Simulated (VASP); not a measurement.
Given:

```
MoTe2
1.0
    1.80665    -3.12922     0.00000
    1.80665     3.12922     0.00000
    0.00000     0.00000    19.15932
Te Mo
4 2
Direct
  0.33333   0.66667   0.84539
  0.66667   0.33333   0.34539
  0.66667   0.33333   0.15461
  0.33333   0.66667   0.65461
  0.33333   0.66667   0.25000
  0.66667   0.33333   0.75000
```

Method: revPBE GGA, VASP's PBE PAW potentials (set 64) (plane waves; VASP). Settings: 520 eV cut-off, 7×7×2 Γ-centred mesh, Gaussian smearing of 0.050 eV, potentials Te Mo_sv.

This is the bulk 2H crystal with two layers per cell, held at an expanded volume with the layers much further apart than in the real material.

The ions and cell shape at fixed volume are relaxed. Which structure does the run end with?

```
MoTe2
1.0
    1.78975    -3.09994     0.00000
    1.78975     3.09994     0.00000
    0.00000     0.00000    19.52298
Te Mo
4 2
Direct
  0.33333   0.66667   0.84265
  0.66667   0.33333   0.34265
  0.66667   0.33333   0.15735
  0.33333   0.66667   0.65735
  0.33333   0.66667   0.25000
  0.66667   0.33333   0.75000
```

How much energy does the relaxation gain?

The energy (σ→0) changes by -6.1 meV/atom, in 9 ionic steps.

revPBE without a dispersion correction lacks the van der Waals attraction that holds the layers together, so the long c axis here is no guide to the real crystal's layer spacing.
